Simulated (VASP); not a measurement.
Calculation: PBE GGA with spin-orbit coupling, VASP's PBE PAW potentials (set 64) (plane waves; VASP 6.6.1).

VASP input:

INCAR:
```
ALGO  =  Normal
EDIFF  =  1E-7
ENCUT  =  400
GGA  =  PE
GGA_COMPAT  =  .FALSE.
ICHARG  =  11
ISMEAR  =  -5
ISYM  =  2
LASPH  =  .TRUE.
LCHARG  =  .FALSE.
LMAXMIX  =  4
LORBIT  =  11
LORBMOM  =  .TRUE.
LREAL  =  .FALSE.
LSORBIT  =  .TRUE.
LWAVE  =  .FALSE.
MAGMOM  =  2*0 2.9 2*0 0.6 2*0 0.6 2*0 0.6
NBANDS  =  50
NELM  =  100
PREC  =  Accurate
SAXIS  =  0 0 1
SYSTEM  =  Ni3Fe
```

POSCAR:
```
Ni3Fe
1
    3.5402536788     0.0000000000     0.0000000000
    0.0000000000     3.5402536788     0.0000000000
    0.0000000000     0.0000000000     3.5402536788
Fe Ni
1 3
Direct
  0.0000000000   0.0000000000   0.0000000000
  0.0000000000   0.5000000000   0.5000000000
  0.5000000000   0.0000000000   0.5000000000
  0.5000000000   0.5000000000   0.0000000000
```

### KPOINTS
```
Automatic
0
Gamma
  10 10 10
0 0 0
```

POTCAR, in this order: Fe Ni (PBE.64 set). Program: vasp_ncl. Read from the step before: CHGCAR.

The run wrote:

File OSZICAR:
```
       N       E                     dE             d eps       ncg     rms          rms(c)
DAV:   1     0.252363269066E+03    0.25236E+03   -0.14400E+04 16576   0.184E+03
DAV:   2    -0.363562187178E+01   -0.25600E+03   -0.24539E+03 16200   0.372E+02
DAV:   3    -0.246135480027E+02   -0.20978E+02   -0.18819E+02 16602   0.140E+02
DAV:   4    -0.250270121144E+02   -0.41346E+00   -0.41129E+00 17012   0.225E+01
DAV:   5    -0.250375349783E+02   -0.10523E-01   -0.10519E-01 24010   0.257E+00
DAV:   6    -0.250376567670E+02   -0.12179E-03   -0.12172E-03 20102   0.343E-01
DAV:   7    -0.250376618432E+02   -0.50761E-05   -0.50718E-05 24198   0.560E-02
DAV:   8    -0.250376619226E+02   -0.79486E-07   -0.78542E-07 19098   0.845E-03
   1 F= -.25037662E+02 E0= -.25037662E+02  d E =0.000000E+00  mag=     0.0000     0.0000     4.7055
```

OUTCAR:
```



 magnetization (x)

# of ion       s       p       d       tot
------------------------------------------
    1       -0.000   0.000   0.000  -0.000
    2        0.000   0.000   0.000   0.000
    3       -0.000  -0.000   0.000  -0.000
    4        0.000   0.000   0.000   0.000
--------------------------------------------------
tot          0.000  -0.000   0.000   0.000

 magnetization (y)

# of ion       s       p       d       tot
------------------------------------------
    1       -0.000   0.000   0.000   0.000
    2        0.000   0.000   0.000   0.000
    3        0.000   0.000  -0.000   0.000
    4       -0.000  -0.000  -0.000  -0.000
--------------------------------------------------
tot         -0.000   0.000  -0.000  -0.000

 magnetization (z)

# of ion       s       p       d       tot
------------------------------------------
    1        0.011  -0.000   2.886   2.897
    2       -0.015  -0.043   0.690   0.632
    3       -0.015  -0.043   0.690   0.632
    4       -0.015  -0.043   0.690   0.632
--------------------------------------------------
tot         -0.035  -0.130   4.957   4.792

 orbital moment (x)

 # of ion     p       d       tot
 ----------------------------------------
  1         0.000   0.000   0.000
  2        -0.000   0.000   0.000
  3         0.000  -0.000  -0.000
  4         0.000  -0.000  -0.000

 orbital moment (y)

 # of ion     p       d       tot
 ----------------------------------------
  1         0.000   0.000   0.000
  2        -0.000   0.000   0.000
  3        -0.000   0.000   0.000
  4        -0.000   0.000   0.000

 orbital moment (z)

 # of ion     p       d       tot
 ----------------------------------------
  1         0.000   0.058   0.058
  2         0.000   0.039   0.039
  3         0.000   0.039   0.039
  4         0.001   0.042   0.043

 Ion:    1  E_soc:     -0.0111090

 Ion:    2  E_soc:     -0.0172392

 Ion:    3  E_soc:     -0.0172392

 Ion:    4  E_soc:     -0.0176769
```
(Selected blocks of OUTCAR.)

OUTCAR:
```
 val. band max:        8.7142596904   @ k =   0.0000   0.5000   0.4000

 cond. band min:       8.5700667960   @ k =   0.5000   0.4000   0.3000



 k-point     1 :       0.0000    0.0000    0.0000
  band No.  band energies     occupation
      1      -0.4591      1.00000
      2      -0.4405      1.00000
      3       3.3216      1.00000
      4       3.3218      1.00000
      5       3.9886      1.00000
      6       4.0641      1.00000
      7       4.0648      1.00000
      8       4.0657      1.00000
      9       4.3468      1.00000
     10       4.3472      1.00000
     11       4.3563      1.00000
     12       5.0394      1.00000
     13       5.0468      1.00000
     14       5.0526      1.00000
     15       5.8885      1.00000
     16       5.9230      1.00000
     17       5.9670      1.00000
     18       6.8648      1.00000
     19       6.9392      1.00000
     20       7.0087      1.00000
     21       7.0620      1.00000
     22       7.0789      1.00000
     23       7.7824      1.00000
     24       7.7888      1.00000
     25       7.8189      1.00000
     26       7.8874      1.00000
     27       7.9172      1.00000
     28       7.9354      1.00000
     29       7.9859      1.00000
     30       8.0166      1.00000
     31       8.0227      1.00000
     32       8.0536      1.00000
     33       8.0759      1.00000
     34       8.6155      1.00000
     35       8.8777     -0.13965
     36       8.9021     -0.36835
     37       8.9325      0.00000
     38       9.6134      0.00000
     39       9.6163      0.00000
     40       9.8486      0.00000
     41       9.8697      0.00000
     42       9.8881      0.00000
     43      10.8860      0.00000
     44      10.8872      0.00000
     45      10.8885      0.00000
     46      10.8898      0.00000
     47      10.8920      0.00000
     48      10.8935      0.00000
     49      17.5073      0.00000
     50      17.5111      0.00000

 k-point     2 :       0.1000    0.0000    0.0000
...
```

The density is held fixed in this step, so its total energy isn't self-consistent and its stress is not to be used. Only energy differences between spin axes at the same fixed density have a meaning: by the force theorem they estimate the magnetic anisotropy, if the k-mesh is dense enough. Moments are given in the frame of SAXIS.

The compound is Ni3Fe in the L1_2 structure. It was relaxed first.
